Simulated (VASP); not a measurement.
These are LDA (Ceperley-Alder, Perdew-Zunger), VASP's LDA PAW potentials (set 64) (plane waves; VASP) values and carry that method's errors.

VASP ran on this input.

**INCAR**
```
NELM  =  100
LWAVE  =  .False.
ISMEAR  =  0   ! Gaussian
NSW  =  40   ! most ionic steps
PSTRESS  =  100
LASPH  =  .True.
EDIFFG  =  -0.02
LREAL  =  .False.
IBRION  =  2   ! conjugate gradients
PREC  =  Accurate
ALGO  =  Normal   ! blocked Davidson
EDIFF  =  1E-6
SIGMA  =  0.05   ! width (eV)
SYSTEM  =  Mg2Si
ENCUT  =  500
ISIF  =  3
LCHARG  =  .False.
```

POSCAR:
```
Mg2Si
1.0
  0.0000000000   3.0504652399   3.0504652399
  3.0504652399   0.0000000000   3.0504652399
  3.0504652399   3.0504652399   0.0000000000
Mg Si
2 1
direct
  0.2500000000   0.2500000000   0.2500000000
  0.7500000000   0.7500000000   0.7500000000
  0.0000000000   0.0000000000   0.0000000000
```

### KPOINTS
```
kpoints
0
Gamma
 6 6 6
0 0 0
```

POTCAR, in this order: Mg Si (LDA.64 set). Program: vasp_std.

What VASP printed:

File OSZICAR:
```
       N       E                     dE             d eps       ncg     rms          rms(c)
DAV:   1     0.546085973991E+01    0.54609E+01   -0.28740E+03   256   0.712E+02
DAV:   2    -0.103142146846E+02   -0.15775E+02   -0.15103E+02   360   0.689E+01
DAV:   3    -0.106865016573E+02   -0.37229E+00   -0.37229E+00   312   0.118E+01
DAV:   4    -0.106895064628E+02   -0.30048E-02   -0.30048E-02   432   0.120E+00
DAV:   5    -0.106895090217E+02   -0.25589E-05   -0.25588E-05   312   0.259E-02    0.386E+00
DAV:   6    -0.101411858033E+02    0.54832E+00   -0.12848E+00   280   0.486E+00    0.218E+00
DAV:   7    -0.100520643790E+02    0.89121E-01   -0.42782E-01   312   0.292E+00    0.102E+00
DAV:   8    -0.100477366557E+02    0.43277E-02   -0.16394E-02   296   0.824E-01    0.169E-01
DAV:   9    -0.100473478191E+02    0.38884E-03   -0.15436E-03   312   0.195E-01    0.115E-01
DAV:  10    -0.100473585746E+02   -0.10755E-04   -0.48085E-05   352   0.520E-02    0.558E-02
DAV:  11    -0.100473501326E+02    0.84419E-05   -0.19690E-05   336   0.212E-02    0.183E-02
DAV:  12    -0.100473500767E+02    0.55883E-07   -0.55402E-07   240   0.525E-03
   1 F= -.65039707E+01 E0= -.65035800E+01  d E =-.650397E+01
       N       E                     dE             d eps       ncg     rms          rms(c)
DAV:   1    -0.984103757270E+01    0.20631E+00   -0.12855E+00   272   0.676E+00    0.980E-01
DAV:   2    -0.979844071069E+01    0.42597E-01   -0.11225E-01   256   0.174E+00    0.549E-01
DAV:   3    -0.979004126345E+01    0.83994E-02   -0.36346E-02   272   0.890E-01    0.105E-01
DAV:   4    -0.978965694523E+01    0.38432E-03   -0.72101E-04   288   0.213E-01    0.819E-02
DAV:   5    -0.978947423077E+01    0.18271E-03   -0.58911E-05   344   0.568E-02    0.289E-02
DAV:   6    -0.978947303596E+01    0.11948E-05   -0.12151E-06   240   0.668E-03    0.217E-02
DAV:   7    -0.978947184910E+01    0.11869E-05   -0.28324E-06   264   0.770E-03    0.171E-03
DAV:   8    -0.978947184997E+01   -0.86430E-09   -0.74130E-08   160   0.217E-03
   2 F= -.65398651E+01 E0= -.65397741E+01  d E =-.358944E-01
       N       E                     dE             d eps       ncg     rms          rms(c)
DAV:   1    -0.990963814752E+01   -0.12017E+00   -0.14815E-01   272   0.225E+00    0.342E-01
DAV:   2    -0.990424545570E+01    0.53927E-02   -0.14944E-02   256   0.625E-01    0.183E-01
DAV:   3    -0.990342439391E+01    0.82106E-03   -0.32475E-03   256   0.272E-01    0.351E-02
DAV:   4    -0.990336575765E+01    0.58636E-04   -0.63537E-05   272   0.650E-02    0.219E-02
DAV:   5    -0.990334588995E+01    0.19868E-04   -0.48656E-06   328   0.173E-02    0.109E-02
DAV:   6    -0.990334576234E+01    0.12761E-06   -0.83558E-08   128   0.189E-03
   3 F= -.65547889E+01 E0= -.65545624E+01  d E =-.508182E-01
```

**OUTCAR**
```
------------------------ aborting loop because EDIFF is reached ----------------------------------------
  FORCE on cell =-STRESS in cart. coord.  units (eV):
  Direction    XX          YY          ZZ          XY          YZ          ZX
  --------------------------------------------------------------------------------------
  Total        3.3461253      3.3461253      3.3461253     -0.0000000     -0.0000000      0.0000000
  in kB       99.9273867     99.9273867     99.9273867     -0.0000000     -0.0000000      0.0000000
  external PRESSURE =      -0.0726133 kB  Pullay stress =     100.0000000 kB
  volume of cell :       53.65
      direct lattice vectors                 reciprocal lattice vectors
    -0.000000000  2.993501087  2.993501087    -0.167028501  0.167028501  0.167028501
     2.993501087  0.000000000  2.993501087     0.167028501 -0.167028501  0.167028501
     2.993501087  2.993501087  0.000000000     0.167028501  0.167028501 -0.167028501
  FREE ENERGIE OF THE ION-ELECTRON SYSTEM (eV)
  ---------------------------------------------------
  free  energy   TOTEN  =        -9.9033457623 eV

  energy  without entropy=       -9.9028926579  energy(sigma->0) =       -9.90311921
  enthalpy is  TOTEN    =        -6.5547889348 eV   P V=        3.3485568275

 reached required accuracy - stopping structural energy minimisation
```
(Selected blocks of OUTCAR.)

### CONTCAR
```
Mg2Si
   1.00000000000000
    -0.0000000000000000    2.9935010865827163    2.9935010865827163
     2.9935010865827163    0.0000000000000000    2.9935010865827163
     2.9935010865827163    2.9935010865827163    0.0000000000000000
  Mg              Si
     2     1
Direct
     0.2500000000000000    0.2500000000000000    0.2500000000000000
     0.7500000000000000    0.7500000000000000    0.7500000000000000
     0.0000000000000000    0.0000000000000000    0.0000000000000000
```

Energy and stress use the plane-wave basis of the starting cell.

The compound is Mg2Si in the antifluorite structure. This run relaxes it under an external pressure of 10 GPa. Symmetry was kept, so distortions that lower it aren't found. The k-mesh is coarse (spacing up to 0.30 per Å, 2π included), so the numbers may not be converged in it.
